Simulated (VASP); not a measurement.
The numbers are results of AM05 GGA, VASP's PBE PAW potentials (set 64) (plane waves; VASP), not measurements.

VASP input:

**POSCAR**
```
EuS
1
    0.0000000000     2.8984207161     2.8984207161
    2.8984207161     0.0000000000     2.8984207161
    2.8984207161     2.8984207161     0.0000000000
Eu S
1 1
Direct
  0.0000000000   0.0000000000   0.0000000000
  0.5000000000   0.5000000000   0.5000000000
```

INCAR:
```
! general
SYSTEM =EuS
PREC   =Accurate
ENCUT  =520
LREAL  =.FALSE.
LASPH  =.TRUE.
ICHARG =11   ! fixed density

! electronic loop
EDIFF  =1E-7
NELM   =100   ! most electronic steps
ALGO   =Normal   ! blocked Davidson
LMAXMIX=6

! smearing
ISMEAR =0
SIGMA  =0.05   ! width (eV)

! functional
GGA    =AM

! output
LWAVE  =.FALSE.
LCHARG =.FALSE.
LORBIT =11   ! lm-projected
```

File KPOINTS:
```
k-points along high-symmetry lines
15
Line-mode
Reciprocal
  0.000000   0.000000   0.000000 ! GAMMA
  0.500000   0.000000   0.500000 ! X

  0.500000   0.000000   0.500000 ! X
  0.625000   0.250000   0.625000 ! U

  0.375000   0.375000   0.750000 ! K
  0.000000   0.000000   0.000000 ! GAMMA

  0.000000   0.000000   0.000000 ! GAMMA
  0.500000   0.500000   0.500000 ! L

  0.500000   0.500000   0.500000 ! L
  0.500000   0.250000   0.750000 ! W

  0.500000   0.250000   0.750000 ! W
  0.500000   0.000000   0.500000 ! X
```

POTCAR, in this order: Eu_2 S (PBE.64 set). Program: vasp_std. Read from the step before: CHGCAR.

The resulting files:

OSZICAR:
```
       N       E                     dE             d eps       ncg     rms          rms(c)
DAV:   1     0.702899505519E+02    0.70290E+02   -0.59121E+03  2036   0.112E+03
DAV:   2    -0.263628658483E+01   -0.72926E+02   -0.68857E+02  2870   0.295E+02
DAV:   3    -0.912022787924E+01   -0.64839E+01   -0.57375E+01  3240   0.642E+01
DAV:   4    -0.927107361887E+01   -0.15085E+00   -0.15037E+00  3198   0.775E+00
DAV:   5    -0.927318548454E+01   -0.21119E-02   -0.21099E-02  3052   0.872E-01
DAV:   6    -0.927322802161E+01   -0.42537E-04   -0.42531E-04  3171   0.126E-01
DAV:   7    -0.927322860968E+01   -0.58808E-06   -0.58805E-06  3085   0.154E-02
DAV:   8    -0.927322862785E+01   -0.18165E-07   -0.18167E-07  2658   0.149E-03
   1 F= -.92732286E+01 E0= -.92732286E+01  d E =-.824895E-16
```

**OUTCAR**
```
 val. band max:        2.1543319664   @ k =   0.0000   0.0000   0.0000

 cond. band min:       3.9766666885   @ k =   0.5000   0.0000   0.5000



 k-point     1 :       0.0000    0.0000    0.0000
  band No.  band energies     occupation
      1     -13.7782      2.00000
      2     -13.7782      2.00000
      3     -13.7782      2.00000
      4      -8.9974      2.00000
      5       2.1543      2.00000
      6       2.1543      2.00000
      7       2.1543      2.00000
      8       6.1412      0.00000
      9       6.1412      0.00000
     10       6.1412      0.00000
     11       6.2536      0.00000

 k-point     2 :       0.0357    0.0000    0.0357
  band No.  band energies     occupation
      1     -13.7878      2.00000
      2     -13.7802      2.00000
      3     -13.7802      2.00000
      4      -8.9766      2.00000
      5       2.0304      2.00000
      6       2.1380      2.00000
      7       2.1380      2.00000
      8       6.0955      0.00000
      9       6.2034      0.00000
     10       6.2034      0.00000
     11       6.3348      0.00000

 k-point     3 :       0.0714    0.0000    0.0714
  band No.  band energies     occupation
      1     -13.8152      2.00000
      2     -13.7860      2.00000
      3     -13.7860      2.00000
      4      -8.9174      2.00000
      5       1.7160      2.00000
      6       2.0928      2.00000
      7       2.0928      2.00000
      8       5.9667      0.00000
      9       6.3851      0.00000
     10       6.3852      0.00000
     11       6.4969      0.00000

 k-point     4 :       0.1071    0.0000    0.1071
  band No.  band energies     occupation
      1     -13.8566      2.00000
      2     -13.7954      2.00000
      3     -13.7954      2.00000
      4      -8.8287      2.00000
      5       1.3191      2.00000
      6       2.0289      2.00000
      7       2.0289      2.00000
      8       5.7758      0.00000
      9       6.6605      0.00000
     10       6.6736      0.00000
...
```

The 4f electrons are frozen in the core of the lanthanide potential, so 4f levels, which can set the real gap, and their magnetism are missing. The density is held fixed in this step, so its total energy and stress have no physical meaning.

The compound is EuS in the rock salt structure. It was relaxed first, which changed the volume by -8 %.
